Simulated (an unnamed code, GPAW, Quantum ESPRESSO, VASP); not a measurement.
## Code comparison for LaMg (Pmma, 4 atoms in the cell)

Self-consistent single point, at a second geometry (lattice scaled by 0.98). First geometry:

```xyz
4
Lattice="5.6155 0.0000 0.0000 0.0000 3.8015 0.0000 0.0000 0.0000 5.7890" Properties=species:S:1:pos:R:3 pbc="T T T"
La     4.2116     0.0000     4.5913
La     1.4039     0.0000     1.1977
Mg     1.4039     1.9007     4.0132
Mg     4.2116     1.9007     1.7758
```

Shared settings, as the unnamed code writes them: kpoints.mp_grid.grid = 5 8 5; scf.occupations.method = gaussian; scf.occupations.width = 0.05 eV. Potentials and cutoffs stand in the table.

```json
[
 {"code": "GPAW", "model": "LDA (Perdew-Wang 92), GPAW PAW datasets LDA (gpaw-data 1.0.1)", "ΔF from the first geometry (meV/atom)": "-20.8", "pressure (GPa)": "-0.83", "largest force (eV/Å)": "0.057", "cutoff": "800 eV"},
 {"code": "Quantum ESPRESSO", "model": "LDA (PZ), GBRV 1.5 ultrasoft (LDA) pseudopotentials", "ΔF from the first geometry (meV/atom)": "-20.7", "pressure (GPa)": "-0.82", "largest force (eV/Å)": "0.057", "cutoff": "40 Ry"},
 {"code": "unnamed code", "model": "LDA (PW92), PAW files made with PBE", "ΔF from the first geometry (meV/atom)": "-21.3", "pressure (GPa)": "-0.88", "largest force (eV/Å)": "0.058", "cutoff": "420 eV"},
 {"code": "VASP", "model": "LDA (PZ), VASP's LDA PAW potentials (set 64)", "ΔF from the first geometry (meV/atom)": "-24.2", "pressure (GPa)": "-1.23", "largest force (eV/Å)": "0.061", "cutoff": "300 eV"}
]
```

Size of the force on each atom (eV/Å): Sizes of forces hide their directions.

| code | La1 | La2 | Mg3 | Mg4 |
|---|---|---|---|---|
| GPAW | 0.032 | 0.032 | 0.057 | 0.057 |
| Quantum ESPRESSO | 0.043 | 0.043 | 0.057 | 0.057 |
| unnamed code | 0.022 | 0.022 | 0.058 | 0.058 |
| VASP | 0.026 | 0.026 | 0.061 | 0.061 |

The spread over the programs that give each value: ΔF from the first geometry within 3.5 meV/atom; pressure within 0.41 GPa; largest force within 0.004 eV/Å.

The unnamed code's pressure is given at a fixed set of plane waves, as the other plane-wave codes print theirs. The same LDA comes in different parametrisations, which differ slightly.

VASP's run is marked for a possible Pulay error in its stress at this cutoff; no cutoff test was made.

The starting cell comes from a database of computed structures (which also holds hypothetical and non-ambient phases and stackings), without a prior relaxation at this level. For this run, on top of that: lattice scaled by 0.98.

Left out of this page: ABINIT (with a known weakness of the program); CP2K, Elk and FLEUR (not drawn, or without a comparable value).

Keys are those of the unnamed code.
